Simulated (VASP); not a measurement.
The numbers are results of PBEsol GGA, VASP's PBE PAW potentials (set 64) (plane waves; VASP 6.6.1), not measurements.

The input files of a VASP run:

INCAR:
```
SYSTEM = Mg2Si
PREC = Accurate
ENCUT = 530
EDIFF = 1E-7
NELM = 100
ALGO = Normal
LREAL = .FALSE.
LASPH = .TRUE.
ISMEAR = 0
SIGMA = 0.05
GGA = PS
LWAVE = .FALSE.
LCHARG = .FALSE.
IBRION = 6
ISIF = 3
NFREE = 2
POTIM = 0.015
NSW = 1
```

**POSCAR**
```
Mg2Si
3.160780
  0.0000000000   1.0000000260   1.0000000260
  1.0000000260   0.0000000000   1.0000000260
  1.0000000260   1.0000000260   0.0000000000
Mg Si
2 1
Cartesian
  0.5000000130   0.5000000130   0.5000000130
  1.5000000390   1.5000000390   1.5000000390
  0.0000000000   0.0000000000   0.0000000000
```

File KPOINTS:
```
kpoints
0
Gamma
  6 6 6
```

POTCAR, in this order: Mg Si (PBE.64 set). Program: vasp_std.

The run wrote:

### OUTCAR
```
 ion  position               nearest neighbor table
   1  0.250  0.250  0.250-   3 2.74   3 2.74   3 2.74   3 2.74   2 3.16   2 3.16   2 3.16   2 3.16
                             2 3.16   2 3.16
   2  0.750  0.750  0.750-   3 2.74   3 2.74   3 2.74   3 2.74   1 3.16   1 3.16   1 3.16   1 3.16
                             1 3.16   1 3.16
   3  0.000  0.000  0.000-   2 2.74   2 2.74   2 2.74   1 2.74   2 2.74   1 2.74   1 2.74   1 2.74
  LATTYP: Found a face centered cubic cell.
 ALAT       =     6.3215601644
 Subroutine PRICEL returns:
 Original cell was already a primitive cell.
 Subroutine GETGRP returns: Found 48 space group operations
The static configuration has the point symmetry O_h .
The dynamic configuration has the point symmetry O_h .
 Subroutine INISYM returns: Found 48 space group operations
 Subroutine IBZKPT returns following result:
 Found     16 irreducible k-points:

 Following reciprocal coordinates:
            Coordinates               Weight
  0.000000  0.000000  0.000000      1.000000
  0.166667  0.000000  0.000000      8.000000
  0.333333  0.000000  0.000000      8.000000
  0.500000  0.000000  0.000000      4.000000
  0.166667  0.166667  0.000000      6.000000
  0.333333  0.166667  0.000000     24.000000
  0.500000  0.166667  0.000000     24.000000
 -0.333333  0.166667  0.000000     24.000000
 -0.166667  0.166667  0.000000     12.000000
  0.333333  0.333333  0.000000      6.000000
  0.500000  0.333333  0.000000     24.000000
 -0.333333  0.333333  0.000000     12.000000
  0.500000  0.500000  0.000000      3.000000
  0.500000  0.333333  0.166667     24.000000
 -0.333333  0.333333  0.166667     24.000000
 -0.333333  0.500000  0.166667     12.000000
 Subroutine IBZKPT_HF returns following result:
   k-points           NKPTS =     16   k-points in BZ     NKDIM =     16   number of bands    NBANDS=      8
   number of dos      NEDOS =    301   number of ions     NIONS =      3
   total plane-waves  NPLWV =  46656
   dimension x,y,z NGX =    36 NGY =   36 NGZ =   36
   dimension x,y,z NGXF=    72 NGYF=   72 NGZF=   72
   ions per type =               2   1
   PREC   = accura    normal or accurate (medium, high low for compatibility)
   ISTART =      0    job   : 0-new  1-cont  2-samecut
   ICHARG =      2    charge: 1-file 2-atom 10-const
   ISPIN  =      1    spin polarized calculation?
   LNONCOLLINEAR =      F non collinear calculations
   LSORBIT =      F    spin-orbit coupling
   INIWAV =      1    electr: 0-lowe 1-rand  2-diag
   ENCUT  =  530.0 eV  38.95 Ry    6.24 a.u.   8.39  8.39  8.39*2*pi/ulx,y,z
   NELM   =    100;   NELMIN=  2; NELMDL= -5     # of ELM steps
   EDIFF  = 0.1E-06   stopping-criterion for ELM
   LREAL  =      F    real-space projection
   NLSPLINE    = F    spline interpolate recip. space projectors
   LMAXMIX     =    2 max onsite mixed and CHGCAR
   VOSKOWN=      0    Vosko Wilk Nusair interpolation
   EDIFFG = 0.1E-05   stopping-criterion for IOM
   NSW    =     73    number of steps for IOM
   NBLOCK =      1;   KBLOCK =     73    inner block; outer block
   IBRION =      6    ionic relax: 0-MD 1-quasi-New 2-CG
   NFREE  =      2    steps in history (QN), initial steepest desc. (CG)
   ISIF   =      3    stress and relaxation
   ISYM   =      2    0-nonsym 1-usesym 2-fastsym
   TEIN   =    0.0    initial temperature
   TEBEG  =    0.0;   TEEND  =   0.0 temperature during run
   SMASS  =  -3.00    Nose mass-parameter (am)
   PSTRESS=    0.0 pullay stress
   NELECT =       8.0000    total number of electrons
   EFERMI =   0.00;   METHOD = LEGACY
   ISMEAR =     0;   SIGMA  =   0.05  broadening in eV -4-tet -1-fermi 0-gaus
   IALGO  =     38    algorithm
   LDIAG  =      T    sub-space diagonalisation (order eigenvalues)
   IMIX   =      4    mixing-type and parameters
     AMIX     =   0.40;   BMIX     =  1.00
     AMIX_MAG =   1.60;   BMIX_MAG =  1.00
...
```

File OUTCAR:
```


   1 f  =    8.458980 THz    53.149337 2PiTHz  282.161190 cm-1    34.983513 meV

   2 f  =    8.458980 THz    53.149337 2PiTHz  282.161190 cm-1    34.983513 meV

   3 f  =    8.458980 THz    53.149337 2PiTHz  282.161190 cm-1    34.983513 meV

   4 f  =    7.746017 THz    48.669658 2PiTHz  258.379304 cm-1    32.034936 meV

   5 f  =    7.746017 THz    48.669658 2PiTHz  258.379304 cm-1    32.034936 meV

   6 f  =    7.746017 THz    48.669658 2PiTHz  258.379304 cm-1    32.034936 meV

   7 f/i=    0.000826 THz     0.005193 2PiTHz    0.027568 cm-1     0.003418 meV

   8 f/i=    0.000826 THz     0.005193 2PiTHz    0.027568 cm-1     0.003418 meV

   9 f/i=    0.000826 THz     0.005193 2PiTHz    0.027568 cm-1     0.003418 meV

 ELASTIC MODULI CONTR FROM IONIC RELAXATION (kBar)
 Direction    XX          YY          ZZ          XY          YZ          ZX
 --------------------------------------------------------------------------------
 XX          -0.0000     -0.0000     -0.0000      0.0000     -0.0000      0.0000
 YY          -0.0000     -0.0000     -0.0000      0.0000     -0.0000      0.0000
 ZZ          -0.0000     -0.0000     -0.0000      0.0000     -0.0000      0.0000
 XY           0.0000      0.0000      0.0000    -32.2153      0.0000     -0.0000
 YZ          -0.0000     -0.0000     -0.0000      0.0000    -32.2153     -0.0000
 ZX           0.0000      0.0000      0.0000     -0.0000     -0.0000    -32.2153
 --------------------------------------------------------------------------------

 TOTAL ELASTIC MODULI (kBar)
 Direction    XX          YY          ZZ          XY          YZ          ZX
 --------------------------------------------------------------------------------
 XX        1171.5919    266.8291    266.8291      0.0000     -0.0000     -0.0000
 YY         266.8291   1171.5919    266.8291      0.0000      0.0000     -0.0000
 ZZ         266.8291    266.8291   1171.5919     -0.0000      0.0000     -0.0000
 XY           0.0000      0.0000     -0.0000    437.2046      0.0000     -0.0000
 YZ          -0.0000      0.0000      0.0000      0.0000    437.2046     -0.0000
 ZX          -0.0000     -0.0000     -0.0000     -0.0000     -0.0000    437.2046
 --------------------------------------------------------------------------------
```
(Selected blocks of OUTCAR.)

The compound is Mg2Si in the antifluorite structure. It was relaxed first.
